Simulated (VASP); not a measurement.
All values below come from TPSS meta-GGA, VASP's PBE PAW potentials (set 64) (plane waves; VASP).

Input for VASP

**POSCAR**
```
Ni3Si
1
    3.4685492644     0.0000000000     0.0000000000
   -0.0000000000     3.4685492644     0.0000000000
   -0.0000000000    -0.0000000000     3.4685492644
Si Ni
1 3
Direct
  0.0000000000   0.0000000000   0.0000000000
  0.0000000000   0.5000000000   0.5000000000
  0.5000000000   0.0000000000   0.5000000000
  0.5000000000   0.5000000000   0.0000000000
```

### KPOINTS_OPT
```
k-points along high-symmetry lines
10
Line-mode
Reciprocal
  0.000000   0.000000   0.000000 ! GAMMA
  0.000000   0.500000   0.000000 ! X

  0.000000   0.500000   0.000000 ! X
  0.500000   0.500000   0.000000 ! M

  0.500000   0.500000   0.000000 ! M
  0.000000   0.000000   0.000000 ! GAMMA

  0.000000   0.000000   0.000000 ! GAMMA
  0.500000   0.500000   0.500000 ! R

  0.500000   0.500000   0.500000 ! R
  0.000000   0.500000   0.000000 ! X

  0.500000   0.500000   0.500000 ! R
  0.500000   0.500000   0.000000 ! M
```

### INCAR
```
# general
SYSTEM  = Ni3Si
PREC    = Accurate
ENCUT   = 520   # plane-wave cut-off (eV)
LREAL   = .FALSE.   # projection in real space or not
LASPH   = .TRUE.   # aspherical one-centre terms

# electronic loop
EDIFF   = 1E-7   # SCF stop (eV)
NELM    = 100   # most electronic steps
ALGO    = Normal   # blocked Davidson
LMAXMIX = 4
LMIXTAU = .TRUE.

# smearing
ISMEAR  = -5   # tetrahedra, Bloechl

# functional
METAGGA = TPSS

# ions
ISIF    = 2   # forces and stress, cell fixed

# output
LWAVE   = .FALSE.
LCHARG  = .FALSE.
LORBIT  = 11
NEDOS   = 601

# other
LEFG    = .TRUE.
```

### KPOINTS
```
Automatic mesh
0
Gamma
10 10 10
0 0 0
```

POTCAR, in this order: Si Ni (PBE.64 set). Program: vasp_std.

**Question.** Predict the energy per atom (σ→0), band gap (over mesh and band path).

**Answer.** 
```json
{
 "energy per atom (σ→0)": "-12.943 eV/atom",
 "band gap (over mesh and band path)": "none (metal, semimetal or under 0.01 eV)"
}
```

File OSZICAR:
```
...
DAV:  17    -0.517709009619E+02   -0.62903E-04   -0.67373E-05  3018   0.113E-01    0.840E-02
DAV:  18    -0.517708479358E+02    0.53026E-04   -0.83529E-05  3211   0.137E-01    0.286E-02
DAV:  19    -0.517708629193E+02   -0.14983E-04   -0.67044E-05  3504   0.110E-01    0.954E-03
DAV:  20    -0.517708633951E+02   -0.47584E-06   -0.48117E-06  2958   0.267E-02    0.628E-03
DAV:  21    -0.517708633246E+02    0.70522E-07   -0.14776E-07  1794   0.398E-03
   1 F= -.51770863E+02 E0= -.51770863E+02  d E =0.000000E+00
       N       E                     dE             ncg
       N       E                     dE             ncg
```

The compound is Ni3Si in the L1_2 structure. It was relaxed first. The run is not spin-polarised, so no magnetic state was tried.
